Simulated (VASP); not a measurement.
# BeB4Ru2 (a cell with a defect) in VASP: density of states with PBE

Aim: the density of states of BeB4Ru2 (a cell with a defect) with PBE.

Program: VASP 6.6.1. These are calculated values, not measurements. Logs are shortened: lines on timing, memory, paths and dates and some standing lists are left out, and cuts for length are marked.

### Step 1. The structure

The cell holds a defect, 7 atoms: a = 4.818 Å, b = 2.953 Å, c = 4.377 Å, α = 87.64°, β = 92.43°, γ = 90.69°.

The cell was built by a generator and needn't be a form met in nature.

### Step 2. Density of states, PBE

The input, POSCAR:

```
BeB4Ru2
1.0
    4.8171120000     -0.0278390000     -0.1039590000
   -0.0171710000      2.9523770000      0.0621490000
   -0.0905300000      0.0877460000      4.3752930000
B Ru Be
4 2 1
Direct
    0.0693320000      0.2208840000      0.6152310000
    0.4345550000      0.2405280000      0.6446530000
    0.5587540000      0.7595670000      0.3359200000
    0.9542560000      0.7640600000      0.3822890000
    0.2517440000      0.2296690000      0.1506210000
    0.7581780000      0.7568370000      0.8761170000
    0.7278670000      0.2380260000      0.3210250000
```

The input, INCAR.step1:

```
SYSTEM = BeB4Ru2
PREC     = Accurate       ! precision mode
ENCUT    = 520            ! plane-wave cutoff, eV
EDIFF    = 1E-7           ! SCF threshold, eV
ISMEAR   = -1             ! smearing method
SIGMA    = 0.1            ! smearing width, eV
LREAL    = .False.        ! projectors in reciprocal space
LASPH    = .True.         ! aspherical terms in the spheres
NELM     = 100            ! most SCF steps
ALGO     = Fast           ! electronic algorithm
ISIF     = 2              ! what is computed and relaxed
LWAVE    = .False.        ! write WAVECAR
LCHARG   = .True.         ! write CHGCAR
LMAXMIX  = 4              ! l up to which the mixer works
GGA      = PE             ! functional
NBANDS   = 30             ! bands
```

The input, KPOINTS.step1:

```
Automatic mesh
0
Gamma
  4 6 4
  0.5 0.5 0.5
```

The input, INCAR.step2:

```
SYSTEM = BeB4Ru2
PREC     = Accurate       ! precision mode
ENCUT    = 520            ! plane-wave cutoff, eV
EDIFF    = 1E-7           ! SCF threshold, eV
ISMEAR   = -5             ! smearing method
SIGMA    = 0.1            ! smearing width, eV
LREAL    = .False.        ! projectors in reciprocal space
LASPH    = .True.         ! aspherical terms in the spheres
NELM     = 100            ! most SCF steps
ALGO     = Fast           ! electronic algorithm
ISIF     = 2              ! what is computed and relaxed
LWAVE    = .False.        ! write WAVECAR
LCHARG   = .False.        ! write CHGCAR
LMAXMIX  = 4              ! l up to which the mixer works
GGA      = PE             ! functional
LORBIT   = 10             ! projections on sites
NEDOS    = 1001           ! points of the DOS
ICHARG   = 11             ! starting density
```

The input, KPOINTS.step2:

```
Automatic mesh
0
Gamma
  6 9 6
  0 0 0
```

Potentials or basis: VASP PAW PBE potentials, release 64 (B, Ru_pv, Be).

Command:

```bash
$ cat potpaw_PBE.64/B/POTCAR potpaw_PBE.64/Ru_pv/POTCAR potpaw_PBE.64/Be/POTCAR > POTCAR
$ cp INCAR.step1 INCAR
$ cp KPOINTS.step1 KPOINTS
$ mpirun -np 1 vasp_std > vasp.out
$ cp INCAR.step2 INCAR
$ cp KPOINTS.step2 KPOINTS
$ mpirun -np 1 vasp_std > vasp.out
```

OUTCAR:

```text
SYSTEM = BeB4Ru2
   PREC = Accurate
   ENCUT = 520
   EDIFF = 1E-7
   ISMEAR = -5
   LREAL = .False.
   LASPH = .True.
   NELM = 100
   ISIF = 2
   GGA = PE
   LORBIT = 10
   ICHARG = 11

 ion  position               nearest neighbor table
   1  0.069  0.221  0.615-   2 1.76   4 1.79   4 1.94   7 2.05   5 2.25   6 2.32   5 2.47   6 2.53

   2  0.435  0.241  0.645-   1 1.76   7 2.04   3 2.10   3 2.11   5 2.30   6 2.30   6 2.39   5 2.42

   3  0.559  0.760  0.336-   7 1.62   7 1.76   4 1.91   2 2.10   2 2.11   5 2.15   6 2.27   5 2.29
                             6 2.51
   4  0.954  0.764  0.382-   7 1.79   1 1.79   3 1.91   7 1.91   1 1.94   5 2.22   6 2.37   6 2.39
                             5 2.43
   5  0.252  0.230  0.151-   3 2.15   4 2.22   1 2.25   3 2.29   2 2.30   7 2.38   2 2.42   4 2.43
                             1 2.47   7 2.66   6 2.98   6 3.04   6 3.13   6 3.13
   6  0.758  0.757  0.876-   3 2.27   2 2.30   1 2.32   4 2.37   2 2.39   4 2.39   7 2.44   7 2.47
                             3 2.51   1 2.53   7 2.76   5 2.98   5 3.04   5 3.13   5 3.13
   7  0.728  0.238  0.321-   3 1.62   3 1.76   4 1.79   4 1.91   2 2.04   1 2.05   5 2.38   6 2.44
                             6 2.47   5 2.66   6 2.76

  LATTYP: Found a triclinic cell.
 ALAT       =     4.3771090776
 B/A-ratio  =     1.1007982637
 C/A-ratio  =     0.6746647000
 COS(alpha) =     0.0120435974
 COS(beta)  =     0.0411987928
 COS(gamma) =     0.0423601171

  Lattice vectors:

 A1 = (   0.0905300000,  -0.0877460000,  -4.3752930000)
 A2 = (   4.8171120000,  -0.0278390000,  -0.1039590000)
 A3 = (   0.0171710000,  -2.9523770000,  -0.0621490000)

Analysis of symmetry for initial positions (statically):
=====================================================================
 Subroutine PRICEL returns:
 Original cell was already a primitive cell.

 Routine SETGRP: Setting up the symmetry group for a
 triclinic supercell.

 Subroutine GETGRP returns: Found  1 space group operations
 (whereof  1 operations were pure point group operations)
 out of a pool of  2 trial point group operations.

The static configuration has the point symmetry C_1 .

Analysis of symmetry for dynamics (positions and initial velocities):
=====================================================================
 Subroutine PRICEL returns:
 Original cell was already a primitive cell.

 Routine SETGRP: Setting up the symmetry group for a
 triclinic supercell.

 Subroutine GETGRP returns: Found  1 space group operations
 (whereof  1 operations were pure point group operations)
 out of a pool of  2 trial point group operations.

The dynamic configuration has the point symmetry C_1 .

 Subroutine INISYM returns: Found  1 space group operations
 (whereof  1 operations are pure point group operations),
 and found     1 'primitive' translations

----------------------------------------------------------------------------------------

                                     Primitive cell

  volume of cell :      62.1693

  direct lattice vectors                    reciprocal lattice vectors
     4.817112000 -0.027839000 -0.103959000     0.207691983  0.001117945  0.004274973
    -0.017171000  2.952377000  0.062149000     0.001812500  0.338862939 -0.006758355
    -0.090530000  0.087746000  4.375293000     0.004909113 -0.004786827  0.228753696

  length of vectors
     4.818314073  2.953080983  4.377109078     0.207738983  0.338935174  0.228856433

  position of ions in fractional coordinates (direct lattice)
     0.069332000  0.220884000  0.615231000
     0.434555000  0.240528000  0.644653000
     0.558754000  0.759567000  0.335920000
     0.954256000  0.764060000  0.382289000
     0.251744000  0.229669000  0.150621000
     0.758178000  0.756837000  0.876117000
     0.727867000  0.238026000  0.321025000

  ion indices of the primitive-cell ions
   primitive index   ion index
                 1           1
                 2           2
                 3           3
                 4           4
                 5           5
                 6           6
                 7           7

----------------------------------------------------------------------------------------

 KPOINTS: Automatic mesh

Automatic generation of k-mesh.
 Grid dimensions read from file:
 generate k-points for:    6    9    6

 Generating k-lattice:

  Cartesian coordinates                     Fractional coordinates (reciprocal lattice)
     0.034615331  0.000186324  0.000712496     0.166666667  0.000000000  0.000000000
     0.000201389  0.037651438 -0.000750928     0.000000000  0.111111111 -0.000000000
     0.000818185 -0.000797805  0.038125616     0.000000000  0.000000000  0.166666667

  Length of vectors
     0.034623164  0.037659464  0.038142739

  Shift w.r.t. Gamma in fractional coordinates (k-lattice)
     0.000000000  0.000000000  0.000000000

 TETIRR: Found    972 inequivalent tetrahedra from     1944

 Subroutine IBZKPT returns following result:
 ===========================================

 Found    164 irreducible k-points:

 Following reciprocal coordinates:
            Coordinates               Weight
  0.000000  0.000000  0.000000      1.000000
  0.166667  0.000000  0.000000      2.000000
  0.333333 -0.000000 -0.000000      2.000000
  0.500000 -0.000000 -0.000000      1.000000
  0.000000  0.111111  0.000000      2.000000
  0.166667  0.111111 -0.000000      2.000000
[... 16 lines left out ...]
 -0.000000  0.444444  0.000000      2.000000
  0.166667  0.444444  0.000000      2.000000
 [... further k-points ...]
   k-points           NKPTS =    164   k-points in BZ     NKDIM =    164   number of bands    NBANDS=     25
   number of dos      NEDOS =   1001   number of ions     NIONS =      7
   total plane-waves  NPLWV =  31104
   dimension x,y,z NGX =    36 NGY =   24 NGZ =   36
   dimension x,y,z NGXF=    72 NGYF=   48 NGZF=   72
   ions per type =               4   2   1
   NGX,Y,Z   is equivalent  to a cutoff of  12.42, 13.51, 13.67 a.u.
   NGXF,Y,Z  is equivalent  to a cutoff of  24.84, 27.02, 27.35 a.u.
 SYSTEM =  BeB4Ru2
   PREC   = accura    normal or accurate (medium, high low for compatibility)
   ISTART =      0    job   : 0-new  1-cont  2-samecut
   ICHARG =     11    charge: 1-file 2-atom 10-const
   ISPIN  =      1    spin polarized calculation?
   LNONCOLLINEAR =      F non collinear calculations
   LSORBIT =      F    spin-orbit coupling
   LASPH  =      T    aspherical Exc in radial PAW
   ENCUT  =  520.0 eV  38.22 Ry    6.18 a.u.   8.96  5.49  8.14*2*pi/ulx,y,z
   NELM   =    100;   NELMIN=  2; NELMDL=  0     # of ELM steps
   EDIFF  = 0.1E-06   stopping-criterion for ELM
   LREAL  =      F    real-space projection
   EDIFFG = 0.1E-05   stopping-criterion for IOM
   NSW    =      0    number of steps for IOM
   IBRION =     -1    ionic relax: 0-MD 1-quasi-New 2-CG
   NFREE  =      0    steps in history (QN), initial steepest desc. (CG)
   ISIF   =      2    stress and relaxation
   ISYM   =      2    0-nonsym 1-usesym 2-fastsym
   POTIM  = 0.5000    time-step for ionic-motion
   TEBEG  =    0.0;   TEEND  =   0.0 temperature during run
   PSTRESS=    0.0 pullay stress
   NELECT =      42.0000    total number of electrons
   NUPDOWN=      -1.0000    fix difference up-down
   EMIN   =  10.00;   EMAX   =-10.00  energy-range for DOS
   EFERMI =   0.00;   METHOD = LEGACY
   ISMEAR =    -5;   SIGMA  =   0.10  broadening in eV -4-tet -1-fermi 0-gaus
   EFERMI_NEDOS =   21; number of points for ismear=-14 and -15
   IALGO  =     68    algorithm
   IMIX   =      4    mixing-type and parameters
     AMIX     =   0.40;   BMIX     =  1.00
     AMIX_MAG =   1.60;   BMIX_MAG =  1.00
  volume/ion in A,a.u.               =       8.88        59.93
  Fermi-wavevector in a.u.,A,eV,Ry     =   1.436479  2.714552 28.075244  2.063472
  Thomas-Fermi vector in A             =   2.555663
   LORBIT       =     10    0 simple, 1 ext, 2 COOP (PROOUT), +10 PAW based schemes
   GGA     = PE    functional components
   LHFCALC =     F    Hartree Fock is set to
   AEXX    =    0.0000 exact exchange contribution
   IVDW    =     0    specifies the selected vdW correction
   LEPSILON=     F    determine dielectric tensor
   LRPA    =     F    only Hartree local field effects (RPA)
 non-spin polarized calculation
 RMM-DIIS sequential band-by-band and
 Fermi weights with tetrahedron method with Bloechl corrections
  energy-cutoff  :      520.00
  volume of cell :       62.17
 maximum number of plane-waves:      1696

 number of electron      42.0000003 magnetization

 Free energy of the ion-electron system (eV)
  ---------------------------------------------------
  ext. energy  EPLUGINS =         0.00000000
  ---------------------------------------------------
  free energy    TOTEN  =       -47.91270146 eV

  energy without entropy =      -47.91270146  energy(sigma->0) =      -47.91270146

 E-fermi :   9.9644     XC(G=0): -12.7894

 val. band max:       10.0274940506   @ k =  -0.3333   0.2222   0.0000
 cond. band min:       9.8742152472   @ k =   0.5000   0.3333   0.1667
 fundamental gap:     -0.1532788035
 Fermi energy:         9.9643742768

 k-point     1 :       0.0000    0.0000    0.0000
  band No.  band energies     occupation
      1     -33.5064      2.00000
      2     -33.4167      2.00000
      3     -33.4015      2.00000
      4     -33.1775      2.00000
      5     -33.0809      2.00000
      6     -32.9842      2.00000
[... 17 lines left out ...]
     24      12.4783      0.00000
     25      13.2204      0.00000
[... 621 lines left out ...]
      3     -33.3729      2.00000
      4     -33.3580      2.00000
      5     -33.1978      2.00000
      6     -33.0750      2.00000
[... 17 lines left out ...]
     24      11.4259      0.00000
     25      12.7891      0.00000

 [... further k-points ...]

------------------------ aborting loop because EDIFF is reached ----------------------------------------

  FORCE on cell =-STRESS in cart. coord.  units (eV):
  Direction    XX          YY          ZZ          XY          YZ          ZX
  --------------------------------------------------------------------------------------
  -------------------------------------------------------------------------------------
  Total       -1.9287950      6.8657235    -10.8857902      0.7872403     -1.1962254     -0.3037465
  in kB      -49.7073741    176.9379748   -280.5399426     20.2881311    -30.8281708     -7.8279139
  external PRESSURE =     -51.1031140 kB  Pullay stress =       0.0000000 kB

 VOLUME and BASIS-vectors are now :
 -----------------------------------------------------------------------------
  energy-cutoff  :      520.00
  volume of cell :       62.17
      direct lattice vectors                 reciprocal lattice vectors
     4.817112000 -0.027839000 -0.103959000     0.207691983  0.001117945  0.004274973
    -0.017171000  2.952377000  0.062149000     0.001812500  0.338862939 -0.006758355
    -0.090530000  0.087746000  4.375293000     0.004909113 -0.004786827  0.228753696

 POSITION                                       TOTAL-FORCE (eV/Angst)
 -----------------------------------------------------------------------------------
      0.27449      0.70419      2.69834         0.208277      0.856619      0.525142
      2.03081      0.75460      2.79032         0.064498      0.196684      0.015746
      2.64813      2.25645      1.45887        -2.401081     -2.336686      1.284248
      4.54903      2.26277      1.62091         0.280134     -1.586260      0.342580
      1.19510      0.68428      0.64711         0.321546      0.565386      0.537384
      3.55992      2.29024      3.80149        -0.426109     -0.110141     -2.379696
      3.47307      0.71065      1.34370         1.952735      2.414398     -0.325405
 -----------------------------------------------------------------------------------
    total drift:                               -0.001351      0.003243      0.001310

  FREE ENERGIE OF THE ION-ELECTRON SYSTEM (eV)
  ---------------------------------------------------
  free  energy   TOTEN  =       -47.9127014595 eV

  energy  without entropy=      -47.9127014595  energy(sigma->0) =      -47.91270146

 total charge

# of ion       s       p       d       tot
------------------------------------------
    1        0.654   1.182   0.000   1.836
    2        0.653   1.079   0.000   1.733
    3        0.694   1.273   0.000   1.968
    4        0.664   1.247   0.000   1.911
    5        0.315   6.303   6.073  12.691
    6        0.299   6.274   6.059  12.632
    7        0.520   1.096   0.000   1.615
--------------------------------------------------
tot          3.800  18.454  12.132  34.386
```

Wall time 90 s (1 thread of Intel Xeon 6975P-C (Granite Rapids), shared host); peak memory 0.34 GiB.

What came out:

- Valence electrons inside the program's atomic spheres: B 1.84, 1.73, 1.97, 1.91; Ru 12.69, 12.63; Be 1.61

Levels at points of the mesh, in eV from the Fermi level:
| k point | band 17 | band 18 | band 19 | band 20 | band 21 | band 22 | band 23 | band 24 | band 25 |
| --- | --- | --- | --- | --- | --- | --- | --- | --- | --- |
| (0.00, 0.00, 0.00) | -3.36 | -2.21 | -1.93 | -1.04 | -0.81 | 0.45 | 2.02 | 2.51 | 3.26 |
| (0.50, 0.00, 0.00) | -3.01 | -2.60 | -1.95 | -1.88 | -0.10 | 0.82 | 1.02 | 1.58 | 2.77 |
| (0.00, 0.00, 0.50) | -2.68 | -2.11 | -1.80 | -1.59 | -0.90 | -0.26 | 0.73 | 2.22 | 3.69 |
| (0.50, 0.00, 0.50) | -2.86 | -2.70 | -1.29 | -1.15 | -0.72 | 0.01 | 0.84 | 1.49 | 3.54 |

States per cell in windows of 0.5 eV (zero at the Fermi level; states under -8 eV left out):
| from (eV) | total | Ru6_d | Ru5_d | B3_p | B1_p | B2_p | B4_p |
| --- | --- | --- | --- | --- | --- | --- | --- |
| -8.0 | 0.64 | 0.04 | 0.07 | 0.03 | 0.04 | 0.02 | 0.03 |
| -7.5 | 0.92 | 0.06 | 0.08 | 0.05 | 0.06 | 0.04 | 0.05 |
| -7.0 | 1.06 | 0.09 | 0.15 | 0.07 | 0.05 | 0.05 | 0.05 |
| -6.5 | 0.94 | 0.09 | 0.15 | 0.07 | 0.05 | 0.04 | 0.06 |
| -6.0 | 1.67 | 0.22 | 0.29 | 0.12 | 0.07 | 0.06 | 0.12 |
| -5.5 | 1.99 | 0.35 | 0.40 | 0.12 | 0.10 | 0.09 | 0.12 |
| -5.0 | 2.12 | 0.42 | 0.46 | 0.13 | 0.11 | 0.11 | 0.12 |
| -4.5 | 2.76 | 0.64 | 0.61 | 0.13 | 0.15 | 0.12 | 0.13 |
| -4.0 | 2.21 | 0.54 | 0.54 | 0.08 | 0.11 | 0.10 | 0.08 |
| -3.5 | 1.96 | 0.53 | 0.51 | 0.07 | 0.08 | 0.09 | 0.08 |
| -3.0 | 1.48 | 0.43 | 0.47 | 0.04 | 0.05 | 0.06 | 0.04 |
| -2.5 | 0.69 | 0.26 | 0.21 | 0.01 | 0.02 | 0.02 | 0.01 |
| -2.0 | 1.49 | 0.66 | 0.46 | 0.02 | 0.03 | 0.04 | 0.03 |
| -1.5 | 1.46 | 0.60 | 0.47 | 0.03 | 0.04 | 0.04 | 0.03 |
| -1.0 | 1.09 | 0.40 | 0.34 | 0.03 | 0.04 | 0.04 | 0.03 |
| -0.5 | 1.72 | 0.57 | 0.62 | 0.05 | 0.05 | 0.05 | 0.05 |
| 0.0 | 2.03 | 0.69 | 0.73 | 0.06 | 0.06 | 0.06 | 0.06 |
| 0.5 | 1.09 | 0.32 | 0.35 | 0.04 | 0.04 | 0.04 | 0.05 |
| 1.0 | 0.95 | 0.29 | 0.25 | 0.04 | 0.03 | 0.04 | 0.04 |
| 1.5 | 1.17 | 0.27 | 0.28 | 0.08 | 0.06 | 0.06 | 0.05 |
| 2.0 | 0.70 | 0.14 | 0.15 | 0.05 | 0.05 | 0.03 | 0.03 |
| 2.5 | 0.63 | 0.12 | 0.13 | 0.03 | 0.03 | 0.03 | 0.02 |
| 3.0 | 0.83 | 0.16 | 0.12 | 0.04 | 0.04 | 0.06 | 0.03 |
| 3.5 | 0.52 | 0.11 | 0.06 | 0.02 | 0.03 | 0.04 | 0.02 |
| 4.0 | 0.02 | 0.00 | 0.00 | 0.00 | 0.00 | 0.00 | 0.00 |
| 4.5 | 0.00 | 0.00 | 0.00 | 0.00 | 0.00 | 0.00 | 0.00 |
| 5.0 | 0.00 | 0.00 | 0.00 | 0.00 | 0.00 | 0.00 | 0.00 |
| 5.5 | 0.00 | 0.00 | 0.00 | 0.00 | 0.00 | 0.00 | 0.00 |

Caveat: tetrahedron occupations give inexact forces and stress in metals.
